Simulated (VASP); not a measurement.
A run of VASP 6.6.1 is set up as follows.

The input POSCAR:

```
CrBr
1.0
    0.0000000000      2.6606883400      2.6606883400
    2.6606883400      0.0000000000      2.6606883400
    2.6606883400      2.6606883400      0.0000000000
Cr Br
1 1
Direct
    0.0000000000      0.0000000000      0.0000000000
    0.5000000000      0.5000000000      0.5000000000
```

The input INCAR.step1:

```
  ALGO = Normal
  EDIFF = 1E-4
  ENCUT = 520
  GGA = PE
  ISMEAR = -1
  ISYM = 0
  LASPH = True
  LCHARG = False
  LREAL = False
  LWAVE = True
  NBANDS = 16
  NELM = 100
  PREC = Accurate
  SIGMA = 0.05
```

Contents of INCAR.step2:

```
  ALGO = Normal
  EDIFF = 1E-6
  ENCUT = 520
  ISIF = 2
  ISMEAR = -1
  ISTART = 1
  ISYM = 0
  LASPH = True
  LCHARG = False
  LMIXTAU = True
  LREAL = False
  LWAVE = False
  METAGGA = R2SCAN
  NBANDS = 16
  NELM = 100
  PREC = Accurate
  SIGMA = 0.05
```

KPOINTS

```
k-points
0
Gamma
  6 6 6
```

Potentials or basis: VASP PAW PBE potentials, release 64 (Cr_pv, Br).

Launch:

```console
$ cat potpaw_PBE.64/Cr_pv/POTCAR potpaw_PBE.64/Br/POTCAR > POTCAR
$ cp INCAR.step1 INCAR
$ mpirun -np 1 vasp_std > vasp.out
$ cp INCAR.step2 INCAR
$ mpirun -np 1 vasp_std > vasp.out
```

Question: What does it give for the pressure?

Answer: -4.6 GPa.

Question: Predict the band gap on the k mesh.

Answer: None (metal or under the smearing width).

Caveat: the PAW data sets were made with another functional, which shifts forces and pressure a little; an odd number of electrons without spin polarisation forces a metal; a magnetic or distorted state may lie lower; the run has no spin polarisation; semilocal functionals often make such compounds metallic where correlation or magnetic order opens a gap, which also shifts bond lengths. Spin polarisation is off, so any magnetic state and its effect on volume and gap are missing.

Timing: the r2SCAN single point behind this (2 atoms in its input) needed 5.4 min (wall time) on one MPI rank of Intel Xeon Platinum 8488C (Sapphire Rapids). The host was shared, so the time is rough.
